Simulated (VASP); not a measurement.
Level of theory: LDA (Ceperley-Alder, Perdew-Zunger), VASP's LDA PAW potentials (set 64) (plane waves; VASP).

VASP ran on this input.

**POSCAR**
```
Al3Sc
1
    4.0326412672     0.0000000000     0.0000000000
    0.0000000000     4.0326412672     0.0000000000
    0.0000000000     0.0000000000     4.0326412672
Sc Al
1 3
Direct
  0.0000000000   0.0000000000   0.0000000000
  0.0000000000   0.5000000000   0.5000000000
  0.5000000000   0.0000000000   0.5000000000
  0.5000000000   0.5000000000   0.0000000000
```

**KPOINTS**
```
k-points along high-symmetry lines
15
Line-mode
Reciprocal
  0.000000   0.000000   0.000000 ! GAMMA
  0.000000   0.500000   0.000000 ! X

  0.000000   0.500000   0.000000 ! X
  0.500000   0.500000   0.000000 ! M

  0.500000   0.500000   0.000000 ! M
  0.000000   0.000000   0.000000 ! GAMMA

  0.000000   0.000000   0.000000 ! GAMMA
  0.500000   0.500000   0.500000 ! R

  0.500000   0.500000   0.500000 ! R
  0.000000   0.500000   0.000000 ! X

  0.500000   0.500000   0.500000 ! R
  0.500000   0.500000   0.000000 ! M
```

**INCAR**
```
ALGO = Normal   # blocked Davidson
LCHARG = .False.
ICHARG = 11   # fixed density
NELM = 100
PREC = Accurate
ENCUT = 520
LREAL = .False.   # projection in real space or not
EDIFF = 1E-7   # SCF stop (eV)
LWAVE = .False.
LASPH = .True.   # aspherical one-centre terms
LORBIT = 11   # lm-projected
SIGMA = 0.05   # width (eV)
LMAXMIX = 4
ISMEAR = 0   # Gaussian
SYSTEM = Al3Sc
```

POTCAR, in this order: Sc_sv Al (LDA.64 set). Program: vasp_std. Read from the step before: CHGCAR.

The resulting files:

File OUTCAR:
```
 ion  position               nearest neighbor table
   1  0.000  0.000  0.000-   2 2.85   3 2.85   4 2.85   2 2.85   3 2.85   2 2.85   4 2.85   2 2.85
                             3 2.85   4 2.85   3 2.85   4 2.85
   2  0.000  0.500  0.500-   1 2.85   3 2.85   4 2.85   1 2.85   4 2.85   1 2.85   3 2.85   1 2.85
                             3 2.85   4 2.85   4 2.85   3 2.85
   3  0.500  0.000  0.500-   1 2.85   2 2.85   4 2.85   1 2.85   4 2.85   2 2.85   4 2.85   4 2.85
                             1 2.85   2 2.85   1 2.85   2 2.85
   4  0.500  0.500  0.000-   1 2.85   2 2.85   3 2.85   2 2.85   3 2.85   1 2.85   3 2.85   3 2.85
                             1 2.85   2 2.85   2 2.85   1 2.85
  LATTYP: Found a simple cubic cell.
 ALAT       =     4.0326412672
 Subroutine PRICEL returns:
 Original cell was already a primitive cell.
 Subroutine GETGRP returns: Found 48 space group operations
The static configuration has the point symmetry O_h .
The dynamic configuration has the point symmetry O_h .
 Subroutine INISYM returns: Found 48 space group operations
   k-points           NKPTS =     90   k-points in BZ     NKDIM =     90   number of bands    NBANDS=     14
   number of dos      NEDOS =    301   number of ions     NIONS =      4
   total plane-waves  NPLWV =  27000
   dimension x,y,z NGX =    30 NGY =   30 NGZ =   30
   dimension x,y,z NGXF=    60 NGYF=   60 NGZF=   60
   ions per type =               1   3
   PREC   = accura    normal or accurate (medium, high low for compatibility)
   ISTART =      0    job   : 0-new  1-cont  2-samecut
   ICHARG =     11    charge: 1-file 2-atom 10-const
   ISPIN  =      1    spin polarized calculation?
   LNONCOLLINEAR =      F non collinear calculations
   LSORBIT =      F    spin-orbit coupling
   INIWAV =      1    electr: 0-lowe 1-rand  2-diag
   ENCUT  =  520.0 eV  38.22 Ry    6.18 a.u.   7.50  7.50  7.50*2*pi/ulx,y,z
   NELM   =    100;   NELMIN=  2; NELMDL= -5     # of ELM steps
   EDIFF  = 0.1E-06   stopping-criterion for ELM
   LREAL  =      F    real-space projection
   NLSPLINE    = F    spline interpolate recip. space projectors
   LMAXMIX     =    4 max onsite mixed and CHGCAR
   VOSKOWN=      0    Vosko Wilk Nusair interpolation
   EDIFFG = 0.1E-05   stopping-criterion for IOM
   NSW    =      0    number of steps for IOM
   NBLOCK =      1;   KBLOCK =      1    inner block; outer block
   IBRION =     -1    ionic relax: 0-MD 1-quasi-New 2-CG
   NFREE  =      0    steps in history (QN), initial steepest desc. (CG)
   ISIF   =      2    stress and relaxation
   ISYM   =      2    0-nonsym 1-usesym 2-fastsym
   TEIN   =    0.0    initial temperature
   TEBEG  =    0.0;   TEEND  =   0.0 temperature during run
   SMASS  =  -3.00    Nose mass-parameter (am)
   PSTRESS=    0.0 pullay stress
   NELECT =      20.0000    total number of electrons
   EFERMI =   0.00;   METHOD = LEGACY
   ISMEAR =     0;   SIGMA  =   0.05  broadening in eV -4-tet -1-fermi 0-gaus
   IALGO  =     38    algorithm
   LDIAG  =      T    sub-space diagonalisation (order eigenvalues)
   IMIX   =      4    mixing-type and parameters
     AMIX     =   0.40;   BMIX     =  1.00
     AMIX_MAG =   1.60;   BMIX_MAG =  1.00
     AMIN     =   0.10
   GGA     = CA    functional components
   VOSKOWN =     0    Vosko Wilk Nusair interpolation
   LHFCALC =     F    Hartree Fock is set to
   LHFONE  =     F    Hartree Fock one center treatment
   AEXX    =    0.0000 exact exchange contribution
   IVDW    =     0    specifies the selected vdW correction
   LEPSILON=     F    determine dielectric tensor
   LRPA    =     F    only Hartree local field effects (RPA)
  energy-cutoff  :      520.00
  volume of cell :       65.58
      direct lattice vectors                 reciprocal lattice vectors
     4.032641267  0.000000000  0.000000000     0.247976434  0.000000000  0.000000000
     0.000000000  4.032641267  0.000000000     0.000000000  0.247976434  0.000000000
     0.000000000  0.000000000  4.032641267     0.000000000  0.000000000  0.247976434
 k-point     1 :   0.0000 0.0000 0.0000  plane waves:    1791
 k-point     2 :   0.0000 0.0357 0.0000  plane waves:    1775
 k-point     3 :   0.0000 0.0714 0.0000  plane waves:    1771
 k-point     4 :   0.0000 0.1071 0.0000  plane waves:    1783
...
```

File OSZICAR:
```
       N       E                     dE             d eps       ncg     rms          rms(c)
DAV:   1     0.119040328097E+03    0.11904E+03   -0.85283E+03  2520   0.132E+03
DAV:   2    -0.129295577661E+02   -0.13197E+03   -0.12989E+03  2560   0.371E+02
DAV:   3    -0.213744475153E+02   -0.84449E+01   -0.78422E+01  4078   0.774E+01
DAV:   4    -0.215132521884E+02   -0.13880E+00   -0.13860E+00  3614   0.953E+00
DAV:   5    -0.215161557755E+02   -0.29036E-02   -0.29022E-02  3428   0.135E+00
DAV:   6    -0.215162267769E+02   -0.71001E-04   -0.70993E-04  3764   0.271E-01
DAV:   7    -0.215162276800E+02   -0.90308E-06   -0.90377E-06  3474   0.261E-02
DAV:   8    -0.215162276983E+02   -0.18294E-07   -0.17588E-07  2588   0.455E-03
   1 F= -.21516228E+02 E0= -.21515627E+02  d E =-.120094E-02
```

OUTCAR:
```
 val. band max:        7.2208543183   @ k =   0.5000   0.5000   0.1071

 cond. band min:       7.2470501843   @ k =   0.3214   0.3214   0.0000



 k-point     1 :       0.0000    0.0000    0.0000
  band No.  band energies     occupation
      1     -40.8074      2.00000
      2     -19.8726      2.00000
      3     -19.8726      2.00000
      4     -19.8726      2.00000
      5      -2.7731      2.00000
      6       4.7443      2.00000
      7       4.7443      2.00000
      8       5.6332      2.00000
      9       5.6332      2.00000
     10       5.6332      2.00000
     11       8.7163      0.00000
     12       8.7241      0.00000
     13       8.7241      0.00000
     14       8.7241      0.00000

 k-point     2 :       0.0000    0.0357    0.0000
  band No.  band energies     occupation
      1     -40.8074      2.00000
      2     -19.8731      2.00000
      3     -19.8725      2.00000
      4     -19.8725      2.00000
      5      -2.7610      2.00000
      6       4.6044      2.00000
      7       4.7536      2.00000
      8       5.6340      2.00000
      9       5.6340      2.00000
     10       5.7369      2.00000
     11       8.7175      0.00000
     12       8.7175      0.00000
     13       8.7281      0.00000
     14       8.7714      0.00000

 k-point     3 :       0.0000    0.0714    0.0000
  band No.  band energies     occupation
      1     -40.8073      2.00000
      2     -19.8746      2.00000
      3     -19.8724      2.00000
      4     -19.8724      2.00000
      5      -2.7245      2.00000
      6       4.2919      2.00000
      7       4.7816      2.00000
      8       5.6362      2.00000
      9       5.6362      2.00000
     10       5.9464      2.00000
     11       8.6985      0.00000
     12       8.6985      0.00000
     13       8.7398      0.00000
     14       8.9289      0.00000

 k-point     4 :       0.0000    0.1071    0.0000
  band No.  band energies     occupation
      1     -40.8072      2.00000
...
```

The density is held fixed in this step, so its total energy and stress have no physical meaning.

The compound is Al3Sc in the L1_2 structure. It is a metal: the "val. band max" and "cond. band min" lines give only the highest filled and lowest empty levels among the sampled k-points, and the space between them is no band gap. It was relaxed first.
